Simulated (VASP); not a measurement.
Given:

```yaml
crystal:
  lattice:
    - [0.00000, 2.32365, 2.32365]
    - [2.32365, 0.00000, 2.32365]
    - [2.32365, 2.32365, 0.00000]
  atoms:
    - { symbol: Hf, position: [0.00000, 0.00000, 0.00000] }
    - { symbol: C, position: [0.50000, 0.50000, 0.50000] }
```

Method: PBE GGA, VASP's PBE PAW potentials (set 64) (plane waves; VASP). Settings: 600 eV cut-off, 12×12×12 Γ-centred mesh, first-order Methfessel-Paxton smearing of 0.10 eV, potentials Hf_pv C.

Unless said otherwise, spin-orbit coupling is left out, though it shifts the bands of the heavy elements here.

Each row applies one change to this cell, which was relaxed at other settings and keeps the small stress of the first row; at a fixed cut-off the stress holds a Pulay part, so it need not integrate to ΔE exactly. Stress is in GPa, positive when the cell is compressed.

| change | ΔE (meV/atom) | σxx | σyy | σzz | largest shear component, with its sign (GPa) | largest force (eV/Å) |
|---|---|---|---|---|---|---|
| none | 0.0 | -0.08 | -0.08 | -0.08 | 0.00 | 0.000 |
| isotropic strain of -3.0 % | [?] | [?] | [?] | [?] | [?] | [?] |
| biaxial strain of -3.0 % in the xy plane | [?] | [?] | [?] | [?] | [?] | [?] |
| uniaxial strain of -1.5 % along y | 4.7 | 1.56 | 8.18 | 1.56 | 0.00 | 0.000 |
| atom 1 (Hf) moved by -0.150 Å along y | 42.0 | -0.39 | 6.60 | -0.39 | 0.00 | 1.153 |
| atom 2 (C) moved by 0.050 Å along x | 4.6 | 0.63 | -0.10 | -0.10 | 0.00 | 0.379 |
| atom 1 (Hf) moved by -0.100 Å along y | 18.9 | -0.20 | 2.79 | -0.20 | 0.00 | 0.740 |
| atom 1 (Hf) moved by 0.200 Å along z | 77.8 | -0.60 | -0.60 | 12.17 | 0.00 | 1.732 |

What belongs in the gaps?

- isotropic strain of -3.0 %, ΔE (meV/atom): 83.9
- isotropic strain of -3.0 %, σxx: 26.28
- isotropic strain of -3.0 %, σyy: 26.28
- isotropic strain of -3.0 %, σzz: 26.28
- isotropic strain of -3.0 %, largest shear component, with its sign (GPa): 0.00
- isotropic strain of -3.0 %, largest force (eV/Å): 0.000
- biaxial strain of -3.0 % in the xy plane, ΔE (meV/atom): 48.4
- biaxial strain of -3.0 % in the xy plane, σxx: 22.18
- biaxial strain of -3.0 % in the xy plane, σyy: 22.18
- biaxial strain of -3.0 % in the xy plane, σzz: 6.42
- biaxial strain of -3.0 % in the xy plane, largest shear component, with its sign (GPa): 0.00
- biaxial strain of -3.0 % in the xy plane, largest force (eV/Å): 0.000

Failed runs are left out, and for metals the shear rows, which the mesh's noise covers.

The compound is HfC in the rock salt structure.
